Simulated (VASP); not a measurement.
# GaBiCl2 in VASP: notebook

The runs below take GaBiCl2 through single point, with PBE.

Everything below comes from runs of VASP 6.6.1. Logs are shortened: lines on timing, memory, paths and dates and some standing lists are left out, and cuts for length are marked.

### 1 The cell of the first run

The cell holds a slab with vacuum, 4 atoms: a = 4.788 Å, b = 4.788 Å, c = 18.340 Å, α = 90.00°, β = 90.00°, γ = 120.00°.

### 2 Single point, PBE

Contents of INCAR:

```
SYSTEM = GaBiCl2
PREC = Accurate
ENCUT = 520
EDIFF = 1E-7
ISMEAR = -1
SIGMA = 0.05
LREAL = .FALSE.
LASPH = .TRUE.
NELM = 60
ALGO = Normal
ISIF = 2
LWAVE = .FALSE.
LCHARG = .TRUE.
GGA = PE
LELF = .TRUE.
LVHAR = .TRUE.
NBANDS = 29
```

Contents of KPOINTS:

```
Automatic mesh
0
G
  4 4 1
  0 0 0
```

Contents of POSCAR:

```
GaBiCl2
1.0
    4.7875860000      0.0000000000      0.0000000000
   -2.3937930000      4.1461710000      0.0000000000
    0.0000000000      0.0000000000     18.3400000000
Ga Bi Cl
1 1 2
Direct
    0.3333333300      0.6666666700      0.5199018500
    0.6666666700      0.3333333300      0.4871864800
    0.3333333300      0.6666666700      0.6420392600
    0.6666666700      0.3333333300      0.3508724100
```

Potentials or basis: VASP PAW PBE potentials, release 64 (Ga_d, Bi_d, Cl).

Launch:

```
$ cat potpaw_PBE.64/Ga_d/POTCAR potpaw_PBE.64/Bi_d/POTCAR potpaw_PBE.64/Cl/POTCAR > POTCAR
$ mpirun -np 1 vasp_std > vasp.out
```

OUTCAR:

```text
SYSTEM = GaBiCl2
   PREC = Accurate
   ENCUT = 520
   EDIFF = 1E-7
   ISMEAR = -1
   LREAL = .FALSE.
   LASPH = .TRUE.
   NELM = 60
   ISIF = 2
   GGA = PE

 ion  position               nearest neighbor table
   1  0.333  0.667  0.520-   3 2.24   2 2.83   2 2.83   2 2.83
   2  0.667  0.333  0.487-   4 2.50   1 2.83   1 2.83   1 2.83
   3  0.333  0.667  0.642-   1 2.24
   4  0.667  0.333  0.351-   2 2.50

  LATTYP: Found a hexagonal cell.
 ALAT       =     4.7875860000
 C/A-ratio  =     3.8307405862

  Lattice vectors:

 A1 = (   4.7875860000,   0.0000000000,   0.0000000000)
 A2 = (  -2.3937930000,   4.1461710000,   0.0000000000)
 A3 = (   0.0000000000,   0.0000000000,  18.3400000000)

Analysis of symmetry for initial positions (statically):
=====================================================================
 Subroutine PRICEL returns:
 Original cell was already a primitive cell.

 Routine SETGRP: Setting up the symmetry group for a
 hexagonal supercell.

 Subroutine GETGRP returns: Found  6 space group operations
 (whereof  6 operations were pure point group operations)
 out of a pool of 24 trial point group operations.

The static configuration has the point symmetry C_3v.

Analysis of symmetry for dynamics (positions and initial velocities):
=====================================================================
 Subroutine PRICEL returns:
 Original cell was already a primitive cell.

 Routine SETGRP: Setting up the symmetry group for a
 hexagonal supercell.

 Subroutine GETGRP returns: Found  6 space group operations
 (whereof  6 operations were pure point group operations)
 out of a pool of 24 trial point group operations.

The dynamic configuration has the point symmetry C_3v.

 Subroutine INISYM returns: Found  6 space group operations
 (whereof  6 operations are pure point group operations),
 and found     1 'primitive' translations

----------------------------------------------------------------------------------------

                                     Primitive cell

  volume of cell :     364.0518

  direct lattice vectors                    reciprocal lattice vectors
[... 64 lines left out ...]
   ISPIN  =      1    spin polarized calculation?
   LNONCOLLINEAR =      F non collinear calculations
   LSORBIT =      F    spin-orbit coupling
   LASPH  =      T    aspherical Exc in radial PAW
   ENCUT  =  520.0 eV  38.22 Ry    6.18 a.u.   8.90  8.90 34.10*2*pi/ulx,y,z
   NELM   =     60;   NELMIN=  2; NELMDL= -5     # of ELM steps
   EDIFF  = 0.1E-06   stopping-criterion for ELM
   LREAL  =      F    real-space projection
   EDIFFG = 0.1E-05   stopping-criterion for IOM
   NSW    =      0    number of steps for IOM
   IBRION =     -1    ionic relax: 0-MD 1-quasi-New 2-CG
   NFREE  =      0    steps in history (QN), initial steepest desc. (CG)
   ISIF   =      2    stress and relaxation
   ISYM   =      2    0-nonsym 1-usesym 2-fastsym
   POTIM  = 0.5000    time-step for ionic-motion
   TEBEG  =    0.0;   TEEND  =   0.0 temperature during run
   PSTRESS=    0.0 pullay stress
   NELECT =      42.0000    total number of electrons
   NUPDOWN=      -1.0000    fix difference up-down
   EMIN   =  10.00;   EMAX   =-10.00  energy-range for DOS
   EFERMI =   0.00;   METHOD = LEGACY
   ISMEAR =    -1;   SIGMA  =   0.05  broadening in eV -4-tet -1-fermi 0-gaus
   EFERMI_NEDOS =   21; number of points for ismear=-14 and -15
   IALGO  =     38    algorithm
   IMIX   =      4    mixing-type and parameters
     AMIX     =   0.40;   BMIX     =  1.00
     AMIX_MAG =   1.60;   BMIX_MAG =  1.00
  volume/ion in A,a.u.               =      91.01       614.19
  Fermi-wavevector in a.u.,A,eV,Ry     =   0.796961  1.506037  8.641690  0.635146
  Thomas-Fermi vector in A             =   1.903585
   LORBIT       =      0    0 simple, 1 ext, 2 COOP (PROOUT), +10 PAW based schemes
   GGA     = PE    functional components
   LHFCALC =     F    Hartree Fock is set to
   AEXX    =    0.0000 exact exchange contribution
   IVDW    =     0    specifies the selected vdW correction
   LEPSILON=     F    determine dielectric tensor
   LRPA    =     F    only Hartree local field effects (RPA)
 non-spin polarized calculation
  energy-cutoff  :      520.00
  volume of cell :      364.05
 maximum number of plane-waves:      9843
 NGX is ok and might be reduce to    36
   NGX = 17   NGY = 17   NGZ = 69

 number of electron      41.9999997 magnetization

 Free energy of the ion-electron system (eV)
  ---------------------------------------------------
  ext. energy  EPLUGINS =         0.00000000
  ---------------------------------------------------
  free energy    TOTEN  =       -12.53293871 eV

  energy without entropy =      -12.52414285  energy(sigma->0) =      -12.52854078

 E-fermi :  -3.6965     XC(G=0):  -3.4667

 val. band max:       -3.6967212588   @ k =   0.0000   0.0000   0.0000
 cond. band min:      -2.3713495102   @ k =   0.5000   0.0000   0.0000
 fundamental gap:      1.3253717486
 Fermi energy:        -3.6964837217

 k-point     1 :       0.0000    0.0000    0.0000
  band No.  band energies     occupation
      1     -26.3987      2.00000
      2     -26.3098      2.00000
      3     -26.3098      2.00000
      4     -26.2344      2.00000
      5     -26.2344      2.00000
      6     -18.6534      2.00000
[... 117 lines left out ...]
     28       3.9781      0.00000
     29       4.3977      0.00000

------------------------ aborting loop because EDIFF is reached ----------------------------------------

  FORCE on cell =-STRESS in cart. coord.  units (eV):
  Direction    XX          YY          ZZ          XY          YZ          ZX
  --------------------------------------------------------------------------------------
  -------------------------------------------------------------------------------------
  Total        0.2586567      0.2586567     -2.1536645     -0.0000000     -0.0000000      0.0000000
  in kB        1.1383377      1.1383377     -9.4781920     -0.0000000     -0.0000000      0.0000000
  external PRESSURE =      -2.4005055 kB  Pullay stress =       0.0000000 kB

 VOLUME and BASIS-vectors are now :
 -----------------------------------------------------------------------------
  energy-cutoff  :      520.00
  volume of cell :      364.05
      direct lattice vectors                 reciprocal lattice vectors
     4.787586000  0.000000000  0.000000000     0.208873533  0.120593193  0.000000000
    -2.393793000  4.146171000  0.000000000     0.000000000  0.241186386  0.000000000
     0.000000000  0.000000000 18.340000000     0.000000000  0.000000000  0.054525627

 POSITION                                       TOTAL-FORCE (eV/Angst)
 -----------------------------------------------------------------------------------
     -0.00000      2.76411      9.53500        -0.000000      0.000000      0.451540
      2.39379      1.38206      8.93500         0.000000      0.000000     -0.501331
     -0.00000      2.76411     11.77500        -0.000000     -0.000000     -0.422836
      2.39379      1.38206      6.43500         0.000000     -0.000000      0.472628
 -----------------------------------------------------------------------------------
    total drift:                               -0.000012      0.000005     -0.000877

  FREE ENERGIE OF THE ION-ELECTRON SYSTEM (eV)
  ---------------------------------------------------
  free  energy   TOTEN  =       -12.5329387107 eV

  energy  without entropy=      -12.5241428480  energy(sigma->0) =      -12.52854078
```

OSZICAR:

```text
N       E                     dE             d eps       ncg     rms          rms(c)
DAV:   1     0.340206365840E+03    0.34021E+03   -0.17966E+04   264   0.121E+03
DAV:   2     0.379857614193E+02   -0.30222E+03   -0.29326E+03   282   0.292E+02
DAV:   3    -0.112651669661E+02   -0.49251E+02   -0.48802E+02   294   0.122E+02
[... 13 lines left out ...]
DAV:  17    -0.125329301457E+02   -0.64271E-04   -0.11329E-05   268   0.957E-03    0.122E-03
DAV:  18    -0.125329359087E+02   -0.57630E-05   -0.79434E-07   257   0.546E-03    0.817E-04
DAV:  19    -0.125329385225E+02   -0.26138E-05   -0.47907E-07   238   0.248E-03    0.501E-04
DAV:  20    -0.125329386901E+02   -0.16765E-06   -0.11201E-07   254   0.146E-03    0.514E-04
DAV:  21    -0.125329387107E+02   -0.20613E-07   -0.60365E-08   211   0.145E-03
   1 F= -.12532939E+02 E0= -.12528541E+02  d E =-.879586E-02
```

stdout:

```text
POSCAR found type information on POSCAR GaBiCl
 POSCAR found :  3 types and       4 ions
 scaLAPACK will be used
 LDA part: xc-table for (Slater+PW92), standard interpolation
 POSCAR, INCAR and KPOINTS ok, starting setup
 FFT: planning ... GRIDC
 FFT: planning ... GRID_SOFT
 FFT: planning ... GRID
 WAVECAR not read
 entering main loop
```

Run time: 88 s. Hardware: 1 thread of AMD EPYC 7R43 (Zen 3), shared host; peak memory 0.39 GiB.

Results:

```yaml
Free_energy: -12.5329 eV
Largest_force: 0.501 eV/Å
Band_gap_on_the_k_mesh: zero (filled and empty bands touch)
```

Forces in eV/Å, atoms in the order of the input:
```
Ga   0.000  0.000  0.452
Bi   0.000  0.000 -0.501
Cl   0.000  0.000 -0.423
Cl   0.000  0.000  0.473
```

Caveat: the k points lie up to 0.38 Å⁻¹ apart; there is no dipole correction, which matters where the two faces differ; spin-orbit coupling is left out, which moves the levels of the heavy elements.

### 3 Single point, PBE

This run uses another cell than the first one.

Contents of INCAR:

```
  PREC = Accurate
  ENCUT = 520
  EDIFF = 1E-6
  ISMEAR = -1
  SIGMA = 0.05
  LREAL = F
  LASPH = T
  NELM = 60
  ALGO = Normal
  ISIF = 2
  LWAVE = F
  LCHARG = F
  GGA = PE
  NBANDS = 29
```

Contents of KPOINTS:

```
Automatic mesh
0
Gamma
  4 4 1
```

Contents of POSCAR:

```
GaBiCl2
1.0
    4.8132195204      0.0000000000      0.0000000000
   -2.4066097602      4.1683703786      0.0000000000
    0.0000000000      0.0000000000     18.3400000000
Ga Bi Cl
1 1 2
Direct
    0.3333333333      0.6666666667      0.5211454566
    0.6666666667      0.3333333333      0.4859219067
    0.3333333333      0.6666666667      0.6411545110
    0.6666666667      0.3333333333      0.3517781257
```

Potentials or basis: VASP PAW PBE potentials, release 64 (Ga_d, Bi_d, Cl).

Launch:

```
$ cat potpaw_PBE.64/Ga_d/POTCAR potpaw_PBE.64/Bi_d/POTCAR potpaw_PBE.64/Cl/POTCAR > POTCAR
$ mpirun -np 1 vasp_std > vasp.out
```

Wall time 90 s (1 thread of AMD EPYC 7R43 (Zen 3), shared host); peak memory 0.39 GiB.

It converged, with:

```yaml
Free_energy: -12.5545 eV
Largest_force: 0.066 eV/Å
Band_gap_on_the_k_mesh: zero (filled and empty bands touch)
```

Forces in eV/Å, atoms in the order of the input:
```
Ga   0.000  0.000 -0.001
Bi   0.000  0.000 -0.036
Cl   0.000  0.000 -0.029
Cl   0.000  0.000  0.066
```

Levels at points of the mesh, in eV from the Fermi level:
```csv
k point,band 17,band 18,band 19,band 20,band 21,band 22,band 23,band 24,band 25,band 26
"(0.00, 0.00, 0.00)",-2.30,-2.02,-2.02,-0.77,0.00,0.00,1.91,3.78,3.78,5.21
"(0.50, 0.00, 0.00)",-2.64,-2.27,-2.07,-1.90,-0.66,1.30,2.62,4.69,6.52,6.66
```

Caveat: the k points lie up to 0.38 Å⁻¹ apart; there is no dipole correction, which matters where the two faces differ; spin-orbit coupling is left out, which moves the levels of the heavy elements.

### 4 Single point, PBE, non-collinear spin, zero start, spin-orbit coupling

This run uses another cell than the first one.

Contents of INCAR:

```
SYSTEM = GaBiCl2
PREC = Accurate
ENCUT = 520
EDIFF = 1E-7
ISMEAR = -1
SIGMA = 0.05
LREAL = .False.
LASPH = .True.
NELM = 150
ALGO = Normal
ISIF = 2
LWAVE = .False.
LCHARG = .False.
MAGMOM = 0 0 0 0 0 0 0 0 0 0 0 0
LORBIT = 11
LSORBIT = .True.
GGA_COMPAT = .False.
LORBMOM = .True.
GGA = PE
NBANDS = 56
```

Contents of KPOINTS:

```
Automatic mesh
0
Gamma
  5 5 1
  0 0 0
```

Contents of POSCAR:

```
GaBiCl2
1.0
    4.7810340243      0.0000000000      0.0000000000
   -2.3905170122      4.1404969214      0.0000000000
    0.0000000000      0.0000000000     18.3400000000
Ga Bi Cl
1 1 2
Direct
    0.3333333333      0.6666666667      0.5214819974
    0.6666666667      0.3333333333      0.4855523405
    0.3333333333      0.6666666667      0.6413183709
    0.6666666667      0.3333333333      0.3516472912
```

Launch:

```
$ cat potpaw_PBE.64/Ga_d/POTCAR potpaw_PBE.64/Bi_d/POTCAR potpaw_PBE.64/Cl/POTCAR > POTCAR
$ mpirun -np 1 vasp_ncl > vasp.out
```

Run time: 10 min. Hardware: 1 thread of AMD EPYC 7R43 (Zen 3), shared host; peak memory 1.1 GiB.

It converged, with:

```
Free energy                                           : -13.3820 eV
Largest force                                         : 0.105 eV/Å
Net moment                                            : 0.00 μB per cell
Valence electrons inside the program's atomic spheres : Ga 11.57; Bi 12.81; Cl 5.10, 5.08
```

Forces on the atoms (eV/Å):
```
Ga   0.000  0.000  0.063
Bi   0.000  0.000  0.068
Cl   0.000  0.000 -0.026
Cl   0.000  0.000 -0.105
```

Moments on the atoms (μB; x, y, z):
```
Ga  0.00 0.00 0.00
Bi  0.00 0.00 0.00
Cl  0.00 0.00 0.00
Cl  0.00 0.00 0.00
```

Caveat: there is no dipole correction, which matters where the two faces differ.

### 5 The runs side by side

```tsv
spin	cell	k mesh	gap on the mesh (eV)	largest force (eV/Å)
off	a = 4.788, b = 4.788, c = 18.340 Å, angles 90.0, 90.0, 120.0°, 4 atoms, atomic positions A	4 × 4 × 1	none	0.50
off	a = 4.813, b = 4.813, c = 18.340 Å, angles 90.0, 90.0, 120.0°, 4 atoms, atomic positions B	4 × 4 × 1	none	0.07
non-collinear, zero start, SOC	a = 4.781, b = 4.781, c = 18.340 Å, angles 90.0, 90.0, 120.0°, 4 atoms, atomic positions C	5 × 5 × 1	-	0.11
```

Alike in all rows: task single point; level PBE; potentials or basis VASP PAW PBE potentials, release 64 (Ga_d, Bi_d, Cl); cutoff (eV) 520; smearing fermi-dirac 0.05 eV.

Caveats: some runs use coarse meshes; there is no dipole correction, which matters where the two faces differ; spin-orbit coupling is left out, which moves the levels of the heavy elements (at least some runs).

Absolute energies hang on the potentials; compare differences alone.

The gap in the log of VASP goes by the Fermi energy; the results here count the filled bands.